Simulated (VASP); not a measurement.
# Ca4Si6Ag2B (a cell with a defect) in VASP: further runs

Runs on Ca4Si6Ag2B (a cell with a defect). Level: PBE. Tasks: single point.

Everything below comes from runs of VASP 6.6.1. Logs are shortened: lines on timing, memory, paths and dates and some standing lists are left out, and cuts for length are marked.

**1. Starting point**

The cell holds a defect, 13 atoms: a = 8.348 Å, b = 6.070 Å, c = 8.427 Å, α = 69.69°, β = 59.96°, γ = 109.99°.

The cell was built by a generator and needn't be a form met in nature.

**2. Single point, PBE**

File INCAR:

```
ALGO     = Fast           # electronic algorithm
EDIFF    = 1E-6           # SCF threshold, eV
ENCUT    = 520            # plane-wave cutoff, eV
GGA      = PE             # functional
ISIF     = 2              # what is computed and relaxed
ISMEAR   = 0              # smearing method
LASPH    = True           # aspherical terms in the spheres
LCHARG   = False          # write CHGCAR
LREAL    = False          # projectors in reciprocal space
LWAVE    = False          # write WAVECAR
NBANDS   = 56             # bands
NELM     = 100            # most SCF steps
PREC     = Accurate       # precision mode
SIGMA    = 0.1            # smearing width, eV
```

File KPOINTS:

```
k-points
0
Gamma
  3 3 3
```

File POSCAR:

```
Ca4Si6Ag2B
1.0
   -4.1522920000      7.2423140000     -0.0098130000
    4.1881900000      0.0148450000      4.3935890000
    4.2309660000      7.2877710000     -0.0164290000
Ca Si Ag B
4 6 2 1
Direct
    0.2539671493      0.5174288133      0.7525937530
    0.7578291218      0.4856468708      0.2479257531
    0.2710430840      0.5153327640      0.2388226473
    0.7505564105      0.4977503492      0.7586736324
    0.8267613488      0.9667733371      0.3377375549
    0.1604978439      1.0110732193      0.6584825231
    0.6727411963      0.9816449589      0.1738927439
    0.3016698092      0.9891771147      0.8550979694
    0.1652241229      1.0254503745      0.1603957110
    0.8286920886      0.9767376223      0.8424564952
    0.6559234698      0.9841513253      0.6750782297
    0.3400253852      0.9876677771      0.3345676565
    0.0436494492      0.4274588061      0.1327516132
```

Potentials or basis: VASP PAW PBE potentials, release 64 (Ca_sv, Si, Ag, B).

Started as:

```bash
$ cat potpaw_PBE.64/Ca_sv/POTCAR potpaw_PBE.64/Si/POTCAR potpaw_PBE.64/Ag/POTCAR potpaw_PBE.64/B/POTCAR > POTCAR
$ mpirun -np 1 vasp_std > vasp.out
```

OUTCAR:

```text
EDIFF = 1E-6
   ENCUT = 520
   GGA = PE
   ISIF = 2
   ISMEAR = 0
   LASPH = True
   LREAL = False
   NELM = 100
   PREC = Accurate

 ion  position               nearest neighbor table
   1  0.254  0.517  0.753-  13 2.48  11 3.12  12 3.19
   2  0.758  0.486  0.248-  13 2.29   8 3.06  11 3.24  12 3.25
   3  0.271  0.515  0.239-  13 2.45  10 3.11  11 3.17  12 3.19  12 3.34
   4  0.751  0.498  0.759-  10 3.16  11 3.25  12 3.25  12 3.29  11 3.35
   5  0.827  0.967  0.338-  13 2.03   9 2.25   7 2.31  11 2.53
   6  0.160  0.011  0.658-  10 2.28  12 2.46   8 2.46
   7  0.673  0.982  0.174-   5 2.31  12 2.43  10 2.44
   8  0.302  0.989  0.855-   9 2.37   6 2.46  13 2.48  11 2.58   2 3.06
   9  0.165  0.025  0.160-   5 2.25   8 2.37  12 2.54
  10  0.829  0.977  0.842-   6 2.28   7 2.44  11 2.47   3 3.11   4 3.16
  11  0.656  0.984  0.675-  10 2.47   5 2.53   8 2.58   1 3.12   3 3.17   2 3.24   4 3.25   4 3.35

  12  0.340  0.988  0.335-   7 2.43   6 2.46   9 2.54   3 3.19   1 3.19   2 3.25   4 3.25   4 3.29
                             3 3.34
  13  0.044  0.427  0.133-   5 2.03   2 2.29   3 2.45   8 2.48   1 2.48

  LATTYP: Found a triclinic cell.
 ALAT       =     6.0699901278
 B/A-ratio  =     1.4487356058
 C/A-ratio  =     1.3753263896
 COS(alpha) =     0.0023418799
 COS(beta)  =     0.3419174974
 COS(gamma) =     0.7232760070

  Lattice vectors:

 A1 = (   4.1881900000,   0.0148450000,   4.3935890000)
 A2 = (  -0.0068780000,  -0.0157670000,   8.7937940000)
 A3 = (   4.1522920000,  -7.2423140000,   0.0098130000)

Analysis of symmetry for initial positions (statically):
=====================================================================
 Subroutine PRICEL returns:
 Original cell was already a primitive cell.

 Routine SETGRP: Setting up the symmetry group for a
 triclinic supercell.

 Subroutine GETGRP returns: Found  1 space group operations
 (whereof  1 operations were pure point group operations)
 out of a pool of  2 trial point group operations.

The static configuration has the point symmetry C_1 .

Analysis of symmetry for dynamics (positions and initial velocities):
=====================================================================
 Subroutine PRICEL returns:
 Original cell was already a primitive cell.

 Routine SETGRP: Setting up the symmetry group for a
 triclinic supercell.

 Subroutine GETGRP returns: Found  1 space group operations
 (whereof  1 operations were pure point group operations)
 out of a pool of  2 trial point group operations.

The dynamic configuration has the point symmetry C_1 .

 Subroutine INISYM returns: Found  1 space group operations
 (whereof  1 operations are pure point group operations),
 and found     1 'primitive' translations

----------------------------------------------------------------------------------------

                                     Primitive cell

  volume of cell :     267.7829

  direct lattice vectors                    reciprocal lattice vectors
    -4.152292000  7.242314000 -0.009813000    -0.119573403  0.069675593  0.113747962
     4.188190000  0.014845000  4.393589000     0.000177267  0.000409796  0.227433993
     4.230966000  7.287771000 -0.016429000     0.118827211  0.067974336 -0.113501744

  length of vectors
     8.348217608  6.069990128  8.426918141     0.179139850  0.227434431  0.177828744

  position of ions in fractional coordinates (direct lattice)
     0.253967149  0.517428813  0.752593753
     0.757829122  0.485646871  0.247925753
     0.271043084  0.515332764  0.238822647
     0.750556411  0.497750349  0.758673632
     0.826761349  0.966773337  0.337737555
     0.160497844  0.011073219  0.658482523
     0.672741196  0.981644959  0.173892744
     0.301669809  0.989177115  0.855097969
     0.165224123  0.025450374  0.160395711
     0.828692089  0.976737622  0.842456495
     0.655923470  0.984151325  0.675078230
     0.340025385  0.987667777  0.334567656
     0.043649449  0.427458806  0.132751613

  ion indices of the primitive-cell ions
   primitive index   ion index
                 1           1
                 2           2
                 3           3
                 4           4
                 5           5
                 6           6
                 7           7
                 8           8
                 9           9
                10          10
                11          11
                12          12
                13          13

----------------------------------------------------------------------------------------

 KPOINTS: k-points

Automatic generation of k-mesh.
 Grid dimensions read from file:
 generate k-points for:    3    3    3

 Generating k-lattice:

  Cartesian coordinates                     Fractional coordinates (reciprocal lattice)
    -0.039857801  0.023225198  0.037915987     0.333333333  0.000000000  0.000000000
     0.000059089  0.000136599  0.075811331     0.000000000  0.333333333  0.000000000
[... 72 lines left out ...]
   GGA     = PE    functional components
   LHFCALC =     F    Hartree Fock is set to
   AEXX    =    0.0000 exact exchange contribution
   IVDW    =     0    specifies the selected vdW correction
   LEPSILON=     F    determine dielectric tensor
   LRPA    =     F    only Hartree local field effects (RPA)
 non-spin polarized calculation
 RMM-DIIS sequential band-by-band and
 Gauss-broadening in eV      SIGMA  =   0.10
  energy-cutoff  :      520.00
  volume of cell :      267.78
 maximum number of plane-waves:      7237
 NGX is ok and might be reduce to    64
   NGX = 31   NGY = 23   NGZ = 31

 number of electron      89.0000003 magnetization

 Free energy of the ion-electron system (eV)
  ---------------------------------------------------
  ext. energy  EPLUGINS =         0.00000000
  ---------------------------------------------------
  free energy    TOTEN  =       -54.27850242 eV

  energy without entropy =      -54.24976413  energy(sigma->0) =      -54.26413328

 E-fermi :   5.6364     XC(G=0):  -9.8471

 val. band max:        5.6168328811   @ k =  -0.0000  -0.3333   0.3333
 cond. band min:       5.6776659039   @ k =  -0.0000  -0.0000   0.3333
 fundamental gap:      0.0608330228
 Fermi energy:         5.6364243706

 k-point     1 :       0.0000    0.0000    0.0000
  band No.  band energies     occupation
      1     -35.6836      2.00000
      2     -35.1577      2.00000
      3     -35.1313      2.00000
      4     -35.0716      2.00000
      5     -16.7248      2.00000
      6     -16.7075      2.00000
[... 48 lines left out ...]
     55       8.6515      0.00000
     56       8.8269      0.00000

 k-point     2 :       0.3333    0.0000   -0.0000
  band No.  band energies     occupation
      1     -35.6836      2.00000
      2     -35.1577      2.00000
      3     -35.1312      2.00000
      4     -35.0716      2.00000
      5     -16.7256      2.00000
      6     -16.7071      2.00000
[... 48 lines left out ...]
     55       8.7381      0.00000
     56       9.0476      0.00000

 k-point     3 :       0.0000    0.3333   -0.0000
  band No.  band energies     occupation
      1     -35.6836      2.00000
      2     -35.1577      2.00000
      3     -35.1312      2.00000
      4     -35.0716      2.00000
      5     -16.7260      2.00000
      6     -16.7080      2.00000
[... 582 lines left out ...]
 k-point    13 :       0.3333   -0.3333    0.3333
  band No.  band energies     occupation
      1     -35.6836      2.00000
      2     -35.1576      2.00000
      3     -35.1312      2.00000
      4     -35.0716      2.00000
      5     -16.7259      2.00000
      6     -16.7076      2.00000
[... 48 lines left out ...]
     55       8.6825      0.00000
     56       8.9582      0.00000

 k-point    14 :      -0.3333   -0.3333    0.3333
  band No.  band energies     occupation
      1     -35.6836      2.00000
      2     -35.1577      2.00000
      3     -35.1313      2.00000
      4     -35.0716      2.00000
      5     -16.7245      2.00000
      6     -16.7073      2.00000
[... 48 lines left out ...]
     55       8.7476      0.00000
     56       9.2087      0.00000

------------------------ aborting loop because EDIFF is reached ----------------------------------------

  FORCE on cell =-STRESS in cart. coord.  units (eV):
  Direction    XX          YY          ZZ          XY          YZ          ZX
  --------------------------------------------------------------------------------------
  -------------------------------------------------------------------------------------
  Total        3.3479868      3.3801401     -3.7955038     -3.6021189      0.7500897     -0.7181844
  in kB       20.0314069     20.2237841    -22.7089549    -21.5519096      4.4878766     -4.2969834
  external PRESSURE =       5.8487454 kB  Pullay stress =       0.0000000 kB

 VOLUME and BASIS-vectors are now :
 -----------------------------------------------------------------------------
  energy-cutoff  :      520.00
  volume of cell :      267.78
      direct lattice vectors                 reciprocal lattice vectors
    -4.152292000  7.242314000 -0.009813000    -0.119573403  0.069675593  0.113747962
     4.188190000  0.014845000  4.393589000     0.000177267  0.000409796  0.227433993
     4.230966000  7.287771000 -0.016429000     0.118827211  0.067974336 -0.113501744

 POSITION                                       TOTAL-FORCE (eV/Angst)
 -----------------------------------------------------------------------------------
      4.29674      7.33172      2.25851        -0.547044     -0.717247     -0.340040
     -0.06378      7.30247      2.12222         1.579713     -1.063443      0.312777
      2.04331      3.71111      2.25758         0.182568      0.754200     -0.124283
      2.17807     10.97219      2.16708        -0.156724     -0.038695     -0.194258
      2.04503      8.46337      4.23394         1.162342     -0.104338     -0.148391
      2.16596      5.96141      0.03626        -0.078090      1.072539      0.128232
      2.05363      6.15407      4.30349        -0.724151     -0.799761     -0.015101
      6.50813      8.43123      4.32903        -0.711038     -0.269975     -0.965395
      0.09916      2.36591      0.10756        -0.909287      0.841689      0.079336
      4.21420     12.15578      4.26941         0.747425      0.341241      0.210411
      4.25446      9.68483      4.30643         0.127759     -0.101211      0.360608
      4.14020      4.91549      4.33057         0.270615     -0.463592      0.150358
      2.17070      1.28993      1.87547        -0.944089      0.548594      0.545747
 -----------------------------------------------------------------------------------
    total drift:                                0.000214      0.000713      0.000613

  FREE ENERGIE OF THE ION-ELECTRON SYSTEM (eV)
  ---------------------------------------------------
  free  energy   TOTEN  =       -54.2785024234 eV

  energy  without entropy=      -54.2497641335  energy(sigma->0) =      -54.26413328
```

Run time: 7 min. Hardware: 1 thread of AMD EPYC 9R45 (Zen 5), shared host; peak memory 0.55 GiB.

What came out:

* Free energy: -54.2785 eV
* Pressure: 0.6 GPa
* Largest force: 1.930 eV/Å
* Band gap on the k mesh: none (metal or under the smearing width)

Forces in eV/Å, atoms in the order of the input:
```
Ca  -0.547 -0.717 -0.340
Ca   1.580 -1.063  0.313
Ca   0.183  0.754 -0.124
Ca  -0.157 -0.039 -0.194
Si   1.162 -0.104 -0.148
Si  -0.078  1.073  0.128
Si  -0.724 -0.800 -0.015
Si  -0.711 -0.270 -0.965
Si  -0.909  0.842  0.079
Si   0.747  0.341  0.210
Ag   0.128 -0.101  0.361
Ag   0.271 -0.464  0.150
B   -0.944  0.549  0.546
```

Caveat: the k mesh is coarse (spacing up to 0.48 Å⁻¹), so the values aren't converged.

**3. Single point, PBE**

File INCAR:

```
  PREC = Accurate
  ENCUT = 520
  EDIFF = 1E-7
  ISMEAR = 0
  SIGMA = 0.1
  LREAL = F
  LASPH = T
  NELM = 100
  ALGO = Fast
  ISIF = 2
  LWAVE = F
  LCHARG = F
  GGA = PE
  NBANDS = 56
```

File KPOINTS:

```
regular mesh
0
Gamma
  3 3 3
```

File POSCAR:

```
Ca4Si6Ag2B
1.0
   -4.1522920000      7.2423140000     -0.0098130000
    4.1881900000      0.0148450000      4.3935890000
    4.2309660000      7.2877710000     -0.0164290000
Ca Si Ag B
4 6 2 1
Direct
    0.2461719388      0.5217262515      0.7526955080
    0.7630568476      0.4819778551      0.2470464218
    0.2801628003      0.5169333695      0.2346782237
    0.7553829940      0.5022114814      0.7611702999
    0.8065186601      0.9372606650      0.3547251941
    0.1653692505      1.0298061693      0.6421747458
    0.6770372631      0.9717295902      0.1750971903
    0.2907729026      0.9872998922      0.8629004492
    0.1782619220      1.0594608049      0.1493733119
    0.8158489456      0.9573266189      0.8521380880
    0.6537163416      0.9799803957      0.6773491070
    0.3400597046      0.9849788421      0.3352729977
    0.0797229185      0.4918222600      0.0903615783
```

Potentials or basis: VASP PAW PBE potentials, release 64 (Ca_sv, Si, Ag, B).

Started as:

```bash
$ cat potpaw_PBE.64/Ca_sv/POTCAR potpaw_PBE.64/Si/POTCAR potpaw_PBE.64/Ag/POTCAR potpaw_PBE.64/B/POTCAR > POTCAR
$ mpirun -np 1 vasp_std > vasp.out
```

Run time: 8.3 min. Hardware: 1 thread of AMD EPYC 9R45 (Zen 5), shared host; peak memory 0.55 GiB.

The run converged. Its results:

```yaml
Free_energy: -53.8431 eV
Pressure: 0.7 GPa
Largest_force: 2.231 eV/Å
Band_gap_on_the_k_mesh: none (metal or under the smearing width)
```

Forces in eV/Å, atoms in the order of the input:
```
Ca  -1.138 -0.931 -0.489
Ca   1.851 -1.244 -0.068
Ca   0.548  0.404 -0.121
Ca  -0.234 -0.221 -0.333
Si   0.668  0.752  1.065
Si   0.243  1.501  0.017
Si  -0.215 -1.398  0.182
Si  -0.977 -0.188 -0.643
Si  -0.614  0.285 -0.068
Si   0.433  0.555  0.356
Ag   0.297 -0.310  0.281
Ag  -0.130 -0.459  0.142
B   -0.733  1.253 -0.321
```

Stress tensor (GPa, compression positive):
```
 2.79 -0.94 -0.88
-0.94  2.72  0.56
-0.88  0.56 -3.29
```

Levels at points of the mesh, in eV from the Fermi level:
```tsv
k point	band 41	band 42	band 43	band 44	band 45	band 46	band 47	band 48	band 49	band 50
(0.00, 0.00, 0.00)	-1.40	-1.02	-0.76	-0.58	-0.33	0.26	0.57	0.98	1.25	1.38
```

Caveat: the k mesh is coarse (spacing up to 0.48 Å⁻¹), so the values aren't converged.

**4. Single point, PBE**

File INCAR:

```
SYSTEM = Ca4Si6Ag2B
ALGO     = Fast           ! electronic algorithm
EDIFF    = 1E-6           ! SCF threshold, eV
ENCUT    = 520            ! plane-wave cutoff, eV
GGA      = PE             ! functional
ISIF     = 2              ! what is computed and relaxed
ISMEAR   = 0              ! smearing method
LASPH    = .TRUE.         ! aspherical terms in the spheres
LCHARG   = .FALSE.        ! write CHGCAR
LREAL    = .FALSE.        ! projectors in reciprocal space
LWAVE    = .FALSE.        ! write WAVECAR
NBANDS   = 56             ! bands
NELM     = 100            ! most SCF steps
PREC     = Accurate       ! precision mode
SIGMA    = 0.1            ! smearing width, eV
```

File KPOINTS:

```
k-points
0
G
  3 3 3
  0 0 0
```

File POSCAR:

```
Ca4Si6Ag2B
1.0
   -4.1522920000      7.2423140000     -0.0098130000
    4.1881900000      0.0148450000      4.3935890000
    4.2309660000      7.2877710000     -0.0164290000
Ca Si Ag B
4 6 2 1
Direct
    0.2386537456      0.5232950388      0.7495536457
    0.7612543839      0.4780567842      0.2493054412
    0.2880764944      0.5178744350      0.2330955138
    0.7596305811      0.5049086899      0.7635285793
    0.7889924644      0.9151966109      0.3722307871
    0.1728630646      1.0486287461      0.6301916612
    0.6797019304      0.9632017376      0.1717477764
    0.2811246458      0.9812161250      0.8685676167
    0.1941568816      1.0928352009      0.1368589600
    0.8040308916      0.9407379630      0.8632911987
    0.6512845663      0.9763667390      0.6794758648
    0.3400726246      0.9825925848      0.3354336577
    0.1269449707      0.5496980382      0.0511012756
```

Started as:

```bash
$ cat potpaw_PBE.64/Ca_sv/POTCAR potpaw_PBE.64/Si/POTCAR potpaw_PBE.64/Ag/POTCAR potpaw_PBE.64/B/POTCAR > POTCAR
$ mpirun -np 1 vasp_std > vasp.out
```

Run time: 5.9 min. Hardware: 1 thread of AMD EPYC 9R45 (Zen 5), shared host; peak memory 0.56 GiB.

It converged, with:

| Item | Value |
| --- | --- |
| Free energy | -53.5448 eV |
| Pressure | 1.4 GPa |
| Largest force | 1.813 eV/Å |
| Band gap on the k mesh | none (metal or under the smearing width) |

Forces in eV/Å, atoms in the order of the input:
```
Ca  -1.396 -0.917 -0.706
Ca   0.997 -0.694 -0.254
Ca   0.912  0.233 -0.139
Ca  -0.316 -0.383 -0.377
Si  -0.316  0.818  0.818
Si   0.514  1.574 -0.202
Si   0.464 -0.927  0.356
Si  -0.606 -0.148  0.926
Si  -0.196 -0.449 -0.417
Si  -0.290  0.596  0.603
Ag   0.473 -0.365  0.145
Ag  -0.283 -0.448  0.207
B    0.044  1.108 -0.960
```

Stress tensor (GPa, compression positive):
```
 2.04  0.78 -0.38
 0.78  2.81  0.48
-0.38  0.48 -0.51
```

Levels at points of the mesh, in eV from the Fermi level:
```csv
k point,band 43,band 44,band 45,band 46,band 47,band 48
"(0.00, 0.00, 0.00)",-0.75,-0.56,-0.29,0.28,0.44,1.01
```

Caveat: the k mesh is coarse (spacing up to 0.48 Å⁻¹), so the values aren't converged.
